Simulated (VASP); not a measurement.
VASP runs on WC (wc) share one base input (PBE GGA, plane waves, VASP's PBE PAW potentials (set 64)) and change the settings named in each case.

KPOINTS:
```
Regular mesh
0
gamma
13 13 12
```

**POSCAR**
```
WC
1
    1.4526280000    -2.5409870000     0.0000000000
    1.4526280000     2.5409870000     0.0000000000
    0.0000000000     0.0000000000     2.7686920000
W C
1 1
Direct
  0.0000000000   0.0000000000   0.0000000000
  0.3588770000   0.6922110000   0.5000000000
```

**INCAR**
```
ALGO  =  Normal
EDIFF  =  1E-6
ENCUT  =  520
GGA  =  PE
ISIF  =  2
ISMEAR  =  1
LASPH  =  .True.
LCHARG  =  .False.
LMAXMIX  =  6
LREAL  =  .False.
LWAVE  =  .False.
NELM  =  100
PREC  =  Accurate
SIGMA  =  0.1
SYSTEM  =  WC
```

POTCAR, in this order: W_sv C (PBE.64 set). Program: vasp_std.

| change | electronic steps |
|---|---|
| base run | 12 |
| ALGO = Fast | 14 |
| ALGO = VeryFast | 20 |
| ALGO = All | 17 |
| ALGO = Damped | 24 |
| ALGO = Conjugate | 17 |
 Unless said otherwise, spin-orbit coupling is left out, though it shifts the bands of the heavy elements here.

Left out are runs that ran out of time, are held back, or changed the cell or the kind of run, fixed moments of cells without a moment, rows past the twelfth, gaps on odd meshes, pressures of charged cells and columns that move by less than the noise.

The compound is WC in the wc structure. The cell was not relaxed at this level, it is distorted from the ideal structure.
